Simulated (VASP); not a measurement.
# La2MgCu2 (P1) in VASP: single point with PBEsol

Aim: the single point of La2MgCu2 with PBEsol.

Program: VASP 6.6.1. These are calculated values, not measurements. Logs are shortened: lines on timing, memory, paths and dates and some standing lists are left out, and cuts for length are marked.

## Step 1: The cell of the first run

The typed cell holds 10 atoms: a = 8.017 Å, b = 8.018 Å, c = 4.010 Å, α = 89.94°, β = 89.91°, γ = 89.98°.

## Step 2: Single point, PBEsol

INCAR

```
PREC = Accurate ; ENCUT = 520
EDIFF = 1E-6 ; ISMEAR = -1
SIGMA = 0.1 ; LREAL = False
LASPH = True ; NELM = 80
ALGO = Normal ; ISIF = 2
LWAVE = False ; LCHARG = False
GGA = PS ; NBANDS = 57
```

KPOINTS

```
Automatic mesh
0
Gamma
  3 3 5
  0.5 0.5 0.5
```

POSCAR

```
La2MgCu2
1.0
    8.0174190000      0.0011810000      0.0064850000
    0.0011810000      8.0181390000      0.0041240000
    0.0032450000      0.0020630000      4.0099080000
Cu La Mg
4 4 2
Direct
    0.3620410000      0.9027640000      0.0000660000
    0.1259010000      0.3624550000      0.0696320000
    0.6204570000      0.1135900000      0.9753940000
    0.8923120000      0.6416950000      0.9857040000
    0.2006050000      0.7019730000      0.4876220000
    0.3268350000      0.1917630000      0.4922190000
    0.8230570000      0.3222930000      0.4606320000
    0.6965680000      0.8188580000      0.5195560000
    0.0347820000      0.0229600000      0.9775500000
    0.5039390000      0.5077620000      0.0135330000
```

Potentials or basis: VASP PAW PBE potentials, release 64 (Cu, La, Mg).

Command:

```sh
$ cat potpaw_PBE.64/Cu/POTCAR potpaw_PBE.64/La/POTCAR potpaw_PBE.64/Mg/POTCAR > POTCAR
$ mpirun -np 1 vasp_std > vasp.out
```

OUTCAR:

```text
PREC = Accurate
   ENCUT = 520
   EDIFF = 1E-6
   ISMEAR = -1
   LREAL = False
   LASPH = True
   NELM = 80
   ISIF = 2
   GGA = PS

 ion  position               nearest neighbor table
   1  0.362  0.903  0.000-   3 2.68   9 2.80   5 2.84   5 2.92   6 3.06   6 3.10
   2  0.126  0.362  0.070-   6 2.71   9 2.84   7 2.91   6 3.13
   3  0.620  0.114  0.975-   1 2.68   7 3.04   8 3.05   7 3.11   6 3.11   6 3.20
   4  0.892  0.642  0.986-   8 2.82   8 3.01   5 3.21   5 3.23   7 3.24
   5  0.201  0.702  0.488-   1 2.84   1 2.92   4 3.21   4 3.23  10 3.46   9 3.50   9 3.55  10 3.58

   6  0.327  0.192  0.492-   2 2.71   1 3.06   1 3.10   3 3.11   2 3.13   3 3.20   9 3.33   9 3.41
                            10 3.48  10 3.58
   7  0.823  0.322  0.461-   2 2.91   3 3.04   3 3.11   4 3.24  10 3.46   9 3.52   9 3.60
   8  0.697  0.819  0.520-   4 2.82   4 3.01   3 3.05  10 3.54  10 3.57   9 3.66
   9  0.035  0.023  0.978-   1 2.80   2 2.84   6 3.33   6 3.41   5 3.50   7 3.52   5 3.55   7 3.60
                             8 3.66
  10  0.504  0.508  0.014-   5 3.46   7 3.46   6 3.48   8 3.54   8 3.57   5 3.58   6 3.58

  LATTYP: Found a triclinic cell.
 ALAT       =     4.0099098437
 B/A-ratio  =     2.2340853848
 C/A-ratio  =     1.9995811527
 COS(alpha) =     0.0001965377
 COS(beta)  =     0.0010289280
 COS(gamma) =     0.4461622671

  Lattice vectors:

 A1 = (  -0.0032450000,  -0.0020630000,  -4.0099080000)
 A2 = (   8.0141740000,  -0.0008820000,  -4.0034230000)
 A3 = (  -0.0011810000,  -8.0181390000,  -0.0041240000)

Analysis of symmetry for initial positions (statically):
=====================================================================
 Subroutine PRICEL returns:
 Original cell was already a primitive cell.

 Routine SETGRP: Setting up the symmetry group for a
 triclinic supercell.

 Subroutine GETGRP returns: Found  1 space group operations
 (whereof  1 operations were pure point group operations)
 out of a pool of  2 trial point group operations.

The static configuration has the point symmetry C_1 .

Analysis of symmetry for dynamics (positions and initial velocities):
=====================================================================
 Subroutine PRICEL returns:
 Original cell was already a primitive cell.

 Routine SETGRP: Setting up the symmetry group for a
 triclinic supercell.

 Subroutine GETGRP returns: Found  1 space group operations
 (whereof  1 operations were pure point group operations)
 out of a pool of  2 trial point group operations.
[... 121 lines left out ...]
   ISIF   =      2    stress and relaxation
   ISYM   =      2    0-nonsym 1-usesym 2-fastsym
   POTIM  = 0.5000    time-step for ionic-motion
   TEBEG  =    0.0;   TEEND  =   0.0 temperature during run
   PSTRESS=    0.0 pullay stress
   NELECT =      92.0000    total number of electrons
   NUPDOWN=      -1.0000    fix difference up-down
   EMIN   =  10.00;   EMAX   =-10.00  energy-range for DOS
   EFERMI =   0.00;   METHOD = LEGACY
   ISMEAR =    -1;   SIGMA  =   0.10  broadening in eV -4-tet -1-fermi 0-gaus
   EFERMI_NEDOS =   21; number of points for ismear=-14 and -15
   IALGO  =     38    algorithm
   IMIX   =      4    mixing-type and parameters
     AMIX     =   0.40;   BMIX     =  1.00
     AMIX_MAG =   1.60;   BMIX_MAG =  1.00
  volume/ion in A,a.u.               =      25.78       173.96
  Fermi-wavevector in a.u.,A,eV,Ry     =   1.161244  2.194432 18.347280  1.348487
  Thomas-Fermi vector in A             =   2.297818
   LORBIT       =      0    0 simple, 1 ext, 2 COOP (PROOUT), +10 PAW based schemes
   GGA     = PS    functional components
   LHFCALC =     F    Hartree Fock is set to
   AEXX    =    0.0000 exact exchange contribution
   IVDW    =     0    specifies the selected vdW correction
   LEPSILON=     F    determine dielectric tensor
   LRPA    =     F    only Hartree local field effects (RPA)
 non-spin polarized calculation
  energy-cutoff  :      520.00
  volume of cell :      257.78
 maximum number of plane-waves:      6971
   NGX = 29   NGY = 29   NGZ = 15

 number of electron      91.9999998 magnetization

 Free energy of the ion-electron system (eV)
  ---------------------------------------------------
  ext. energy  EPLUGINS =         0.00000000
  ---------------------------------------------------
  free energy    TOTEN  =       -42.82636493 eV

  energy without entropy =      -42.47473888  energy(sigma->0) =      -42.65055191

 E-fermi :   6.0724     XC(G=0):  -9.8357

 val. band max:        6.0704390120   @ k =   0.1667   0.1667   0.3000
 cond. band min:       6.0767852055   @ k =   0.5000  -0.1667   0.1000
 fundamental gap:      0.0063461935
 Fermi energy:         6.0723920498

 k-point     1 :       0.1667    0.1667    0.1000
  band No.  band energies     occupation
      1     -26.7694      2.00000
      2     -26.7365      2.00000
      3     -26.6678      2.00000
      4     -26.5272      2.00000
      5     -10.6742      2.00000
      6     -10.5868      2.00000
[... 1369 lines left out ...]
     56       7.8599      0.00000
     57       7.8920      0.00000

------------------------ aborting loop because EDIFF is reached ----------------------------------------

  FORCE on cell =-STRESS in cart. coord.  units (eV):
  Direction    XX          YY          ZZ          XY          YZ          ZX
  --------------------------------------------------------------------------------------
  -------------------------------------------------------------------------------------
  Total       -5.1439252     -5.6614711     -4.6842659     -0.4755801     -0.7915970      0.4097290
  in kB      -31.9715039    -35.1882541    -29.1145421     -2.9559162     -4.9200844      2.5466256
  external PRESSURE =     -32.0914334 kB  Pullay stress =       0.0000000 kB

 VOLUME and BASIS-vectors are now :
 -----------------------------------------------------------------------------
  energy-cutoff  :      520.00
  volume of cell :      257.78
      direct lattice vectors                 reciprocal lattice vectors
     8.017419000  0.001181000  0.006485000     0.124728504 -0.000018319 -0.000100927
     0.001181000  8.018139000  0.004124000    -0.000018319  0.124717255 -0.000064149
     0.003245000  0.002063000  4.009908000    -0.000201698 -0.000128236  0.249382509

 POSITION                                       TOTAL-FORCE (eV/Angst)
 -----------------------------------------------------------------------------------
      2.90370      7.23891      0.00634         0.741190      0.096948     -0.114732
      1.01006      2.90651      0.28153        -0.244709      0.741142     -0.852613
      4.97776      0.91353      3.91573        -0.033489      0.033519      0.136740
      7.15800      5.14829      3.96102         0.291657     -0.482030      0.244152
      1.61075      5.62976      1.95952        -0.545834     -0.500608      0.112068
      2.62220      1.53898      1.97666         0.547915     -0.160411      0.445438
      6.60067      2.58611      1.85376        -0.007462      0.159400      0.349126
      5.58733      6.56761      2.09127        -0.267814      0.410315     -0.292424
      0.28206      0.18615      3.92021        -0.571605     -0.307126      0.173438
      4.04093      4.07193      0.05963         0.090151      0.008853     -0.201194
 -----------------------------------------------------------------------------------
    total drift:                               -0.000464      0.000614     -0.000562

  FREE ENERGIE OF THE ION-ELECTRON SYSTEM (eV)
  ---------------------------------------------------
  free  energy   TOTEN  =       -42.8263649347 eV

  energy  without entropy=      -42.4747388784  energy(sigma->0) =      -42.65055191
```

stdout:

```text
POSCAR found type information on POSCAR CuLaMg
 POSCAR found :  3 types and      10 ions
 scaLAPACK will be used
 -----------------------------------------------------------------------------
|                                                                             |
|                                                                             |
|     You enforced a specific xc type in the INCAR file but a different       |
|     I HOPE YOU KNOW WHAT YOU ARE DOING!                                     |
|                                                                             |
 -----------------------------------------------------------------------------

 LDA part: xc-table for (Slater+PW92), standard interpolation
 POSCAR, INCAR and KPOINTS ok, starting setup
 FFT: planning ... GRIDC
 FFT: planning ... GRID_SOFT
 FFT: planning ... GRID
 WAVECAR not read
 entering main loop
```

Wall time 11 min (1 thread of Intel Xeon Platinum 8375C at 2.90GHz (Ice Lake), shared host); peak memory 0.5 GiB.

Results:

- Free energy: -42.8264 eV
- Pressure: -3.2 GPa
- Largest force: 1.156 eV/Å
- Band gap on the k mesh: zero (bands 46 and 47 overlap by 0.67 eV)

Forces in eV/Å, atoms in the order of the input:
```
Cu   0.741  0.097 -0.115
Cu  -0.245  0.741 -0.853
Cu  -0.033  0.034  0.137
Cu   0.292 -0.482  0.244
La  -0.546 -0.501  0.112
La   0.548 -0.160  0.445
La  -0.007  0.159  0.349
La  -0.268  0.410 -0.292
Mg  -0.572 -0.307  0.173
Mg   0.090  0.009 -0.201
```

Levels at points of the mesh, in eV from the Fermi level:
| k point | band 43 | band 44 | band 45 | band 46 | band 47 | band 48 | band 49 | band 50 |
| --- | --- | --- | --- | --- | --- | --- | --- | --- |
| (0.50, 0.50, 0.50) | -0.77 | -0.73 | -0.71 | -0.65 | -0.57 | -0.54 | -0.05 | -0.03 |

Caveat: the cell stands under tension; the PAW data sets were made with another functional, which shifts forces and pressure a little; spin-orbit coupling is left out, which moves the levels of the heavy elements.
